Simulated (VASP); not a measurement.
All values below come from PBEsol GGA, VASP's PBE PAW potentials (set 64) (plane waves; VASP).

Input for VASP

**POSCAR**
```
ZnPt
1
    2.8345762513     0.0000000000     0.0000000000
    0.0000000000     2.8345762513     0.0000000000
    0.0000000000     0.0000000000     3.4745221429
Pt Zn
1 1
Direct
  0.0000000000   0.0000000000   0.0000000000
  0.5000000000   0.5000000000   0.5000000000
```

INCAR:
```
SYSTEM = ZnPt
PREC = Accurate
ENCUT = 400
EDIFF = 1E-7
NELM = 100
ALGO = Normal
LREAL = .FALSE.
LASPH = .TRUE.
ISMEAR = 0
SIGMA = 0.05
GGA = PS
LMAXMIX = 6
LWAVE = .FALSE.
LCHARG = .FALSE.
LORBIT = 11
ICHARG = 11
```

File KPOINTS:
```
k-points along high-symmetry lines
10
Line-mode
Reciprocal
  0.000000   0.000000   0.000000 ! GAMMA
  0.000000   0.500000   0.000000 ! X

  0.000000   0.500000   0.000000 ! X
  0.500000   0.500000   0.000000 ! M

  0.500000   0.500000   0.000000 ! M
  0.000000   0.000000   0.000000 ! GAMMA

  0.000000   0.000000   0.000000 ! GAMMA
  0.000000   0.000000   0.500000 ! Z

  0.000000   0.000000   0.500000 ! Z
  0.000000   0.500000   0.500000 ! R

  0.000000   0.500000   0.500000 ! R
  0.500000   0.500000   0.500000 ! A

  0.500000   0.500000   0.500000 ! A
  0.000000   0.000000   0.500000 ! Z

  0.000000   0.500000   0.000000 ! X
  0.000000   0.500000   0.500000 ! R

  0.500000   0.500000   0.000000 ! M
  0.500000   0.500000   0.500000 ! A
```

POTCAR, in this order: Pt Zn (PBE.64 set). Program: vasp_std. Read from the step before: CHGCAR.

The run wrote:

File OUTCAR:
```
 ion  position               nearest neighbor table
   1  0.000  0.000  0.000-   2 2.65   2 2.65   2 2.65   2 2.65   2 2.65   2 2.65   2 2.65   2 2.65
  LATTYP: Found a simple tetragonal cell.
 ALAT       =     2.8345762513
 C/A-ratio  =     1.2257642183
 Subroutine PRICEL returns:
 Original cell was already a primitive cell.
 Subroutine GETGRP returns: Found 16 space group operations
The static configuration has the point symmetry D_4h.
The dynamic configuration has the point symmetry D_4h.
 Subroutine INISYM returns: Found 16 space group operations
   k-points           NKPTS =     90   k-points in BZ     NKDIM =     90   number of bands    NBANDS=     15
   number of dos      NEDOS =    301   number of ions     NIONS =      2
   total plane-waves  NPLWV =   7776
   dimension x,y,z NGX =    18 NGY =   18 NGZ =   24
   dimension x,y,z NGXF=    36 NGYF=   36 NGZF=   48
   ions per type =               1   1
   PREC   = accura    normal or accurate (medium, high low for compatibility)
   ISTART =      0    job   : 0-new  1-cont  2-samecut
   ICHARG =     11    charge: 1-file 2-atom 10-const
   ISPIN  =      1    spin polarized calculation?
   LNONCOLLINEAR =      F non collinear calculations
   LSORBIT =      F    spin-orbit coupling
   INIWAV =      1    electr: 0-lowe 1-rand  2-diag
   ENCUT  =  400.0 eV  29.40 Ry    5.42 a.u.   4.62  4.62  5.67*2*pi/ulx,y,z
   NELM   =    100;   NELMIN=  2; NELMDL= -5     # of ELM steps
   EDIFF  = 0.1E-06   stopping-criterion for ELM
   LREAL  =      F    real-space projection
   NLSPLINE    = F    spline interpolate recip. space projectors
   LMAXMIX     =    6 max onsite mixed and CHGCAR
   VOSKOWN=      0    Vosko Wilk Nusair interpolation
   EDIFFG = 0.1E-05   stopping-criterion for IOM
   NSW    =      0    number of steps for IOM
   NBLOCK =      1;   KBLOCK =      1    inner block; outer block
   IBRION =     -1    ionic relax: 0-MD 1-quasi-New 2-CG
   NFREE  =      0    steps in history (QN), initial steepest desc. (CG)
   ISIF   =      2    stress and relaxation
   ISYM   =      2    0-nonsym 1-usesym 2-fastsym
   TEIN   =    0.0    initial temperature
   TEBEG  =    0.0;   TEEND  =   0.0 temperature during run
...
```

OSZICAR:
```
       N       E                     dE             d eps       ncg     rms          rms(c)
DAV:   1     0.960908335781E+02    0.96091E+02   -0.98863E+03  2868   0.168E+03
DAV:   2    -0.561379503986E+01   -0.10170E+03   -0.96689E+02  2882   0.290E+02
DAV:   3    -0.867925879166E+01   -0.30655E+01   -0.30570E+01  3274   0.582E+01
DAV:   4    -0.870083800082E+01   -0.21579E-01   -0.21569E-01  3225   0.419E+00
DAV:   5    -0.870117228378E+01   -0.33428E-03   -0.33428E-03  3295   0.545E-01
DAV:   6    -0.870118093826E+01   -0.86545E-05   -0.86552E-05  3282   0.759E-02
DAV:   7    -0.870118119766E+01   -0.25940E-06   -0.25920E-06  3315   0.146E-02
DAV:   8    -0.870118120439E+01   -0.67289E-08   -0.69450E-08  2682   0.230E-03
   1 F= -.87011812E+01 E0= -.86999227E+01  d E =-.251691E-02
```

### OUTCAR
```
 val. band max:        7.6781050177   @ k =   0.4444   0.5000   0.5000

 cond. band min:       7.8539530933   @ k =   0.5000   0.5000   0.0000



 k-point     1 :       0.0000    0.0000    0.0000
  band No.  band energies     occupation
      1      -3.0774      2.00000
      2      -0.2380      2.00000
      3      -0.1668      2.00000
      4       0.6521      2.00000
      5       0.6521      2.00000
      6       0.9029      2.00000
      7       2.8921      2.00000
      8       3.5485      2.00000
      9       6.0953      2.00000
     10       6.0953      2.00000
     11       6.6933      2.00000
     12      10.0243      0.00000
     13      16.0888      0.00000
     14      16.0888      0.00000
     15      16.8153      0.00000

 k-point     2 :       0.0000    0.0556    0.0000
  band No.  band energies     occupation
      1      -3.0073      2.00000
      2      -0.2155      2.00000
      3      -0.1477      2.00000
      4       0.6454      2.00000
      5       0.6581      2.00000
      6       0.8963      2.00000
      7       2.9216      2.00000
      8       3.5605      2.00000
      9       5.9289      2.00000
     10       6.0920      2.00000
     11       6.6243      2.00000
     12      10.2516      0.00000
     13      15.4208      0.00000
     14      16.2201      0.00000
     15      17.0426      0.00000

 k-point     3 :       0.0000    0.1111    0.0000
  band No.  band energies     occupation
      1      -2.7997      2.00000
      2      -0.1576      2.00000
      3      -0.0863      2.00000
      4       0.6264      2.00000
      5       0.6756      2.00000
      6       0.8775      2.00000
      7       2.9967      2.00000
      8       3.6064      2.00000
      9       5.5217      2.00000
     10       6.0827      2.00000
     11       6.4332      2.00000
     12      10.8425      0.00000
     13      14.2002      0.00000
     14      16.5992      0.00000
     15      17.1950      0.00000

...
```

ZnPt is a metal at this level: the lines "val. band max" and "cond. band min" don't mark a band gap. The density is held fixed in this step, so its total energy and stress have no physical meaning. Unless said otherwise, spin-orbit coupling is left out, though it shifts the bands of the heavy elements here.

The structure comes from a measured ZnPt entry (P4/mmm) of the Crystallography Open Database, whose conditions weren't checked. It was relaxed first.
